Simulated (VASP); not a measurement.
# CuS (zincblende type) (F-43m) in VASP: notebook

Runs on CuS (zincblende type). Level: PBEsol. Tasks: single point.

All numbers are computed with VASP 6.6.1; they aren't measurements. Logs are shortened: lines on timing, memory, paths and dates and some standing lists are left out, and cuts for length are marked.

## Step 1: The cell of the first run

It takes space group F-43m (No. 216, cubic). The conventional cell has a = 4.199 Å, b = 4.199 Å, c = 4.199 Å, α = 90.00°, β = 90.00°, γ = 90.00°. Cu (site symmetry -43m) has 4 S at 1.82 Å within 2.4 Å. Within 2.4 Å of S (site symmetry -43m) lie 4 Cu at 1.82 Å.

## Step 2: Single point, PBEsol (9.25 Å³/atom)

POSCAR

```
CuS
1.0
    0.0000000000      2.0995043892      2.0995043892
    2.0995043892      0.0000000000      2.0995043892
    2.0995043892      2.0995043892      0.0000000000
Cu S
1 1
Direct
    0.0000000000      0.0000000000      0.0000000000
    0.2500000000      0.2500000000      0.2500000000
```

INCAR.step1

```
SYSTEM = CuS
PREC     = Accurate       ! precision mode
ENCUT    = 520            ! plane-wave cutoff, eV
EDIFF    = 1E-6           ! SCF threshold, eV
ISMEAR   = -1             ! smearing method
SIGMA    = 0.05           ! smearing width, eV
LREAL    = .False.        ! projectors in reciprocal space
LASPH    = .True.         ! aspherical terms in the spheres
NELM     = 60             ! most SCF steps
ALGO     = Normal         ! electronic algorithm
ISIF     = 2              ! what is computed and relaxed
LWAVE    = .False.        ! write WAVECAR
LCHARG   = .True.         ! write CHGCAR
LMAXMIX  = 4              ! l up to which the mixer works
GGA      = PS             ! functional
NBANDS   = 16             ! bands
```

KPOINTS.step1

```
regular mesh
0
Gamma
  14 14 14
  0 0 0
```

INCAR.step2

```
SYSTEM = CuS
PREC     = Accurate       ! precision mode
ENCUT    = 520            ! plane-wave cutoff, eV
EDIFF    = 1E-6           ! SCF threshold, eV
ISMEAR   = -5             ! smearing method
SIGMA    = 0.05           ! smearing width, eV
LREAL    = .False.        ! projectors in reciprocal space
LASPH    = .True.         ! aspherical terms in the spheres
NELM     = 60             ! most SCF steps
ALGO     = Normal         ! electronic algorithm
ISIF     = 2              ! what is computed and relaxed
LWAVE    = .False.        ! write WAVECAR
LCHARG   = .False.        ! write CHGCAR
LMAXMIX  = 4              ! l up to which the mixer works
GGA      = PS             ! functional
LORBIT   = 11             ! projections on sites
NBANDS   = 16             ! bands
NEDOS    = 2001           ! points of the DOS
ICHARG   = 11             ! starting density
```

KPOINTS.step2

```
regular mesh
0
Gamma
  21 21 21
  0 0 0
```

Potentials or basis: VASP PAW PBE potentials, release 64 (Cu, S).

On the command line:

```bash
cat potpaw_PBE.64/Cu/POTCAR potpaw_PBE.64/S/POTCAR > POTCAR
cp INCAR.step1 INCAR
cp KPOINTS.step1 KPOINTS
mpirun -np 1 vasp_std > vasp.out
cp INCAR.step2 INCAR
cp KPOINTS.step2 KPOINTS
mpirun -np 1 vasp_std > vasp.out
```

OUTCAR:

```text
SYSTEM = CuS
   PREC = Accurate
   ENCUT = 520
   EDIFF = 1E-6
   ISMEAR = -5
   LREAL = .False.
   LASPH = .True.
   NELM = 60
   ISIF = 2
   GGA = PS
   LORBIT = 11
   ICHARG = 11

 ion  position               nearest neighbor table
   1  0.000  0.000  0.000-   2 1.82   2 1.82   2 1.82   2 1.82
   2  0.250  0.250  0.250-   1 1.82   1 1.82   1 1.82   1 1.82

  LATTYP: Found a face centered cubic cell.
 ALAT       =     4.1990087784

  Lattice vectors:

 A1 = (   0.0000000000,   2.0995043892,   2.0995043892)
 A2 = (   2.0995043892,   0.0000000000,   2.0995043892)
 A3 = (   2.0995043892,   2.0995043892,   0.0000000000)

Analysis of symmetry for initial positions (statically):
=====================================================================
 Subroutine PRICEL returns:
 Original cell was already a primitive cell.

 Routine SETGRP: Setting up the symmetry group for a
 face centered cubic supercell.

 Subroutine GETGRP returns: Found 24 space group operations
 (whereof 24 operations were pure point group operations)
 out of a pool of 48 trial point group operations.

The static configuration has the point symmetry T_d .

Analysis of symmetry for dynamics (positions and initial velocities):
=====================================================================
 Subroutine PRICEL returns:
 Original cell was already a primitive cell.

 Routine SETGRP: Setting up the symmetry group for a
 face centered cubic supercell.

 Subroutine GETGRP returns: Found 24 space group operations
 (whereof 24 operations were pure point group operations)
 out of a pool of 48 trial point group operations.

The dynamic configuration has the point symmetry T_d .

 Subroutine INISYM returns: Found 24 space group operations
 (whereof 24 operations are pure point group operations),
 and found     1 'primitive' translations

----------------------------------------------------------------------------------------

                                     Primitive cell

  volume of cell :      18.5089

  direct lattice vectors                    reciprocal lattice vectors
     0.000000000  2.099504389  2.099504389    -0.238151443  0.238151443  0.238151443
     2.099504389  0.000000000  2.099504389     0.238151443 -0.238151443  0.238151443
     2.099504389  2.099504389  0.000000000     0.238151443  0.238151443 -0.238151443

  length of vectors
     2.969147581  2.969147581  2.969147581     0.412490399  0.412490399  0.412490399

  position of ions in fractional coordinates (direct lattice)
     0.000000000  0.000000000  0.000000000
     0.250000000  0.250000000  0.250000000

  ion indices of the primitive-cell ions
   primitive index   ion index
                 1           1
                 2           2

----------------------------------------------------------------------------------------

 KPOINTS: regular mesh

Automatic generation of k-mesh.
 Grid dimensions read from file:
 generate k-points for:   21   21   21

 Generating k-lattice:

  Cartesian coordinates                     Fractional coordinates (reciprocal lattice)
    -0.011340545  0.011340545  0.011340545     0.047619048  0.000000000  0.000000000
     0.011340545 -0.011340545  0.011340545     0.000000000  0.047619048  0.000000000
     0.011340545  0.011340545 -0.011340545     0.000000000  0.000000000  0.047619048

  Length of vectors
     0.019642400  0.019642400  0.019642400

  Shift w.r.t. Gamma in fractional coordinates (k-lattice)
     0.000000000  0.000000000  0.000000000

 TETIRR: Found   1276 inequivalent tetrahedra from    55566

 Subroutine IBZKPT returns following result:
 ===========================================

 Found    286 irreducible k-points:

 Following reciprocal coordinates:
            Coordinates               Weight
  0.000000  0.000000  0.000000      1.000000
  0.047619  0.000000  0.000000      8.000000
  0.095238  0.000000  0.000000      8.000000
  0.142857  0.000000  0.000000      8.000000
  0.190476  0.000000  0.000000      8.000000
  0.238095  0.000000  0.000000      8.000000
[... 16 lines left out ...]
 -0.428571  0.047619  0.000000     24.000000
 -0.380952  0.047619  0.000000     24.000000
 [... further k-points ...]
   k-points           NKPTS =    286   k-points in BZ     NKDIM =    286   number of bands    NBANDS=     16
   number of dos      NEDOS =   2001   number of ions     NIONS =      2
   total plane-waves  NPLWV =  13824
   dimension x,y,z NGX =    24 NGY =   24 NGZ =   24
   dimension x,y,z NGXF=    48 NGYF=   48 NGZF=   48
   ions per type =               1   1
   NGX,Y,Z   is equivalent  to a cutoff of  13.44, 13.44, 13.44 a.u.
   NGXF,Y,Z  is equivalent  to a cutoff of  26.88, 26.88, 26.88 a.u.
 SYSTEM =  CuS
   PREC   = accura    normal or accurate (medium, high low for compatibility)
   ISTART =      0    job   : 0-new  1-cont  2-samecut
   ICHARG =     11    charge: 1-file 2-atom 10-const
   ISPIN  =      1    spin polarized calculation?
   LNONCOLLINEAR =      F non collinear calculations
   LSORBIT =      F    spin-orbit coupling
   LASPH  =      T    aspherical Exc in radial PAW
   ENCUT  =  520.0 eV  38.22 Ry    6.18 a.u.   5.52  5.52  5.52*2*pi/ulx,y,z
   NELM   =     60;   NELMIN=  2; NELMDL=  0     # of ELM steps
   EDIFF  = 0.1E-05   stopping-criterion for ELM
   LREAL  =      F    real-space projection
[... 7 lines left out ...]
   TEBEG  =    0.0;   TEEND  =   0.0 temperature during run
   PSTRESS=    0.0 pullay stress
   NELECT =      17.0000    total number of electrons
   NUPDOWN=      -1.0000    fix difference up-down
   EMIN   =  10.00;   EMAX   =-10.00  energy-range for DOS
   EFERMI =   0.00;   METHOD = LEGACY
   ISMEAR =    -5;   SIGMA  =   0.05  broadening in eV -4-tet -1-fermi 0-gaus
   EFERMI_NEDOS =   21; number of points for ismear=-14 and -15
   IALGO  =     38    algorithm
   IMIX   =      4    mixing-type and parameters
     AMIX     =   0.40;   BMIX     =  1.00
     AMIX_MAG =   1.60;   BMIX_MAG =  1.00
  volume/ion in A,a.u.               =       9.25        62.45
  Fermi-wavevector in a.u.,A,eV,Ry     =   1.591345  3.007206 34.455108  2.532379
  Thomas-Fermi vector in A             =   2.689900
   LORBIT       =     11    0 simple, 1 ext, 2 COOP (PROOUT), +10 PAW based schemes
   GGA     = PS    functional components
   LHFCALC =     F    Hartree Fock is set to
   AEXX    =    0.0000 exact exchange contribution
   IVDW    =     0    specifies the selected vdW correction
   LEPSILON=     F    determine dielectric tensor
   LRPA    =     F    only Hartree local field effects (RPA)
 non-spin polarized calculation
 Fermi weights with tetrahedron method with Bloechl corrections
  energy-cutoff  :      520.00
  volume of cell :       18.51
 maximum number of plane-waves:       531
 NGX is ok and might be reduce to    24

 number of electron      16.9999989 magnetization

 Free energy of the ion-electron system (eV)
  ---------------------------------------------------
  ext. energy  EPLUGINS =         0.00000000
  ---------------------------------------------------
  free energy    TOTEN  =        -2.79853320 eV

  energy without entropy =       -2.79853320  energy(sigma->0) =       -2.79853320

 E-fermi :  14.0800     XC(G=0): -13.8199

 val. band max:       14.1739251064   @ k =  -0.0952   0.1429   0.0476
 cond. band min:      14.0714409880   @ k =   0.3333   0.1905   0.0000
 fundamental gap:     -0.1024841183
 Fermi energy:        14.0800021267

 k-point     1 :       0.0000    0.0000    0.0000
  band No.  band energies     occupation
      1      -5.5856      2.00000
      2       5.0228      2.00000
      3       5.0228      2.00000
      4       5.0228      2.00000
      5       7.5929      2.00000
      6       7.5929      2.00000
[... 8 lines left out ...]
     15      28.6921      0.00000
     16      31.8498      0.00000

 k-point     2 :       0.0476    0.0000    0.0000
  band No.  band energies     occupation
      1      -5.5382      2.00000
      2       4.9945      2.00000
      3       5.0368      2.00000
      4       5.0368      2.00000
      5       7.5869      2.00000
      6       7.5869      2.00000
[... 8 lines left out ...]
     15      28.4396      0.00000
     16      31.5705      0.00000

 k-point     3 :       0.0952    0.0000    0.0000
  band No.  band energies     occupation
      1      -5.3972      2.00000
      2       4.9117      2.00000
      3       5.0767      2.00000
      4       5.0767      2.00000
      5       7.5717      2.00000
      6       7.5717      2.00000
[... 8 lines left out ...]
     15      27.9084      0.00000
     16      31.2217      0.00000

 k-point     4 :       0.1429    0.0000    0.0000
  band No.  band energies     occupation
      1      -5.1667      2.00000
      2       4.7788      2.00000
      3       5.1369      2.00000
      4       5.1369      2.00000
      5       7.5547      2.00000
      6       7.5547      2.00000
[... 8 lines left out ...]
     15      27.4148      0.00000
     16      31.0139      0.00000
[... 324 lines left out ...]
 k-point    22 :      -0.4762    0.0476    0.0000
  band No.  band energies     occupation
      1      -2.5210      2.00000
      2       3.2281      2.00000
      3       5.4060      2.00000
      4       5.4512      2.00000
      5       7.8417      2.00000
      6       7.8537      2.00000
[... 8 lines left out ...]
     15      30.9088      0.00000
     16      34.8901      0.00000

 k-point    23 :      -0.4286    0.0476    0.0000
  band No.  band energies     occupation
      1      -2.6624      2.00000
      2       3.3270      2.00000
      3       5.4006      2.00000
      4       5.4500      2.00000
      5       7.7802      2.00000
      6       7.8591      2.00000
[... 8 lines left out ...]
     15      30.7260      0.00000
     16      34.4433      0.00000

 k-point    24 :      -0.3810    0.0476    0.0000
  band No.  band energies     occupation
      1      -2.9772      2.00000
      2       3.5367      2.00000
      3       5.3903      2.00000
      4       5.4409      2.00000
      5       7.6915      2.00000
      6       7.8254      2.00000
[... 8 lines left out ...]
     15      30.1651      0.00000
     16      33.6155      0.00000

 [... further k-points ...]

------------------------ aborting loop because EDIFF is reached ----------------------------------------

  FORCE on cell =-STRESS in cart. coord.  units (eV):
  Direction    XX          YY          ZZ          XY          YZ          ZX
  --------------------------------------------------------------------------------------
  -------------------------------------------------------------------------------------
  Total       26.6273203     26.6273203     26.6273203      0.0000000      0.0000000     -0.0000000
  in kB     2304.9297248   2304.9297248   2304.9297248      0.0000000      0.0000000     -0.0000000
  external PRESSURE =    2304.9297248 kB  Pullay stress =       0.0000000 kB

 VOLUME and BASIS-vectors are now :
 -----------------------------------------------------------------------------
  energy-cutoff  :      520.00
  volume of cell :       18.51
      direct lattice vectors                 reciprocal lattice vectors
     0.000000000  2.099504389  2.099504389    -0.238151443  0.238151443  0.238151443
     2.099504389  0.000000000  2.099504389     0.238151443 -0.238151443  0.238151443
     2.099504389  2.099504389  0.000000000     0.238151443  0.238151443 -0.238151443

 POSITION                                       TOTAL-FORCE (eV/Angst)
 -----------------------------------------------------------------------------------
      0.00000      0.00000      0.00000         0.000000      0.000000      0.000000
      1.04975      1.04975      1.04975        -0.000000     -0.000000     -0.000000
 -----------------------------------------------------------------------------------
    total drift:                                0.000003      0.000003      0.000002

  FREE ENERGIE OF THE ION-ELECTRON SYSTEM (eV)
  ---------------------------------------------------
  free  energy   TOTEN  =        -2.7985331966 eV

  energy  without entropy=       -2.7985331966  energy(sigma->0) =       -2.79853320

 total charge

# of ion       s       p       d       tot
------------------------------------------
    1        0.836   1.384   9.419  11.639
    2        1.365   2.749   0.000   4.114
--------------------------------------------------
tot          2.201   4.133   9.419  15.753
```

Wall time 60 s (1 thread of Intel Xeon Platinum 8488C (Sapphire Rapids), shared host); peak memory 0.2 GiB.

Results:

```yaml
Valence_electrons_inside_the_program's_atomic_spheres: Cu 11.64; S 4.11
```

Caveat: the PAW data sets were made with another functional, which shifts forces and pressure a little.

## Step 3: Single point, PBEsol (15.98 Å³/atom)

This run uses another cell than the first one, of 15.98 Å³/atom.

POSCAR

```
CuS
1.0
    0.0000000000      2.5190517655      2.5190517655
    2.5190517655      0.0000000000      2.5190517655
    2.5190517655      2.5190517655      0.0000000000
Cu S
1 1
Direct
    0.0000000000      0.0000000000      0.0000000000
    0.2500000000      0.2500000000      0.2500000000
```

INCAR.step1

```
SYSTEM = CuS
ALGO = Normal
EDIFF = 1E-6
ENCUT = 520
GGA = PS
ISIF = 2
ISMEAR = -1
LASPH = .True.
LCHARG = .True.
LMAXMIX = 4
LREAL = .False.
LWAVE = .False.
NBANDS = 16
NELM = 80
PREC = Accurate
SIGMA = 0.05
```

KPOINTS.step1

```
k-points
0
Gamma
  14 14 14
  0 0 0
```

INCAR.step2

```
SYSTEM = CuS
ALGO = Normal
EDIFF = 1E-6
ENCUT = 520
GGA = PS
ICHARG = 11
ISIF = 2
ISMEAR = -5
LASPH = .True.
LCHARG = .False.
LMAXMIX = 4
LORBIT = 11
LREAL = .False.
LWAVE = .False.
NBANDS = 16
NEDOS = 1001
NELM = 80
PREC = Accurate
SIGMA = 0.05
```

KPOINTS.step2

```
k-points
0
Gamma
  21 21 21
  0 0 0
```

Potentials or basis: VASP PAW PBE potentials, release 64 (Cu, S).

On the command line:

```bash
cat potpaw_PBE.64/Cu/POTCAR potpaw_PBE.64/S/POTCAR > POTCAR
cp INCAR.step1 INCAR
cp KPOINTS.step1 KPOINTS
mpirun -np 1 vasp_std > vasp.out
cp INCAR.step2 INCAR
cp KPOINTS.step2 KPOINTS
mpirun -np 1 vasp_std > vasp.out
```

Run time: 2.3 min. Hardware: 1 thread of Intel Xeon Platinum 8488C (Sapphire Rapids), shared host; peak memory 0.26 GiB.

The run converged. Its results:

```yaml
Valence_electrons_inside_the_program's_atomic_spheres: Cu 10.14; S 3.69
```

Levels at points of the mesh, in eV from the Fermi level:
```
           k point  band 5  band 6  band 7  band 8  band 9  band 10  band 11  band 12  band 13  band 14
(0.00, 0.00, 0.00)   -2.94   -2.94    1.44    1.44    1.44     3.83     7.25     7.25     7.25    12.86
```

Caveat: the PAW data sets were made with another functional, which shifts forces and pressure a little.

(Continued in part 2 of 2.)
